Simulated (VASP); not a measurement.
Computed with PBE GGA, VASP's PBE PAW potentials (set 64) (plane waves; VASP).

VASP input:

**POSCAR**
```
TlCl
1
    3.8400000000     0.0000000000     0.0000000000
    0.0000000000     3.8400000000     0.0000000000
    0.0000000000     0.0000000000     3.8400000000
Tl Cl
1 1
Direct
  0.0000000000   0.0000000000   0.0000000000
  0.5000000000   0.5000000000   0.5000000000
```

### INCAR
```
ALGO  =  Normal
EDIFF  =  1E-6
ENCUT  =  400
GGA  =  PE
ISIF  =  2
ISMEAR  =  0
LASPH  =  .TRUE.
LCHARG  =  .FALSE.
LMAXMIX  =  4
LREAL  =  .FALSE.
LWAVE  =  .FALSE.
NELECT  =  19.5
NELM  =  100
PREC  =  Accurate
SIGMA  =  0.05
SYSTEM  =  TlCl
```

**KPOINTS**
```
Automatic mesh
0
Gamma
6 6 6
0 0 0
```

POTCAR, in this order: Tl_d Cl (PBE.64 set). Program: vasp_std.

The cell is charged, with a uniform compensating background. Unless said otherwise, spin-orbit coupling is left out, though it shifts the bands of the heavy elements here.

### Question
What does the run give for the energy per atom (σ→0), pressure, band gap (on the k-mesh)?

### Answer

| Quantity | Result |
|---|---|
| energy per atom (σ→0) | -3.536 eV/atom |
| band gap (on the k-mesh) | none (metal, semimetal or under 0.01 eV) |
| pressure | -13.54 GPa |

### OSZICAR
```
...
DAV:   7    -0.707465935077E+01    0.16317E-01   -0.77041E-02   650   0.149E+00    0.954E-01
DAV:   8    -0.707428282320E+01    0.37653E-03   -0.13553E-02   614   0.953E-01    0.126E-01
DAV:   9    -0.707406719821E+01    0.21562E-03   -0.16077E-03   650   0.278E-01    0.813E-02
DAV:  10    -0.707417862752E+01   -0.11143E-03   -0.30609E-04   602   0.106E-01    0.253E-02
DAV:  11    -0.707418806375E+01   -0.94362E-05   -0.73775E-05   596   0.679E-02    0.105E-02
DAV:  12    -0.707418699177E+01    0.10720E-05   -0.75797E-06   620   0.171E-02    0.712E-03
DAV:  13    -0.707418705130E+01   -0.59531E-07   -0.38688E-06   578   0.959E-03
   1 F= -.70741871E+01 E0= -.70717932E+01  d E =-.478761E-02
```

The compound is TlCl in the CsCl type structure. The cell was not relaxed at this level. It lacks half an electron (19.5 instead of 20), which leaves holes in the valence band: that is why no gap is found, while neutral TlCl is an insulator. The energy and pressure of such a charged cell depend on the compensating background and the zero of the potential, so they are not those of real TlCl. The run is one of a series of settings (NELECT = 19.5 against the base run), some of them coarse on purpose.
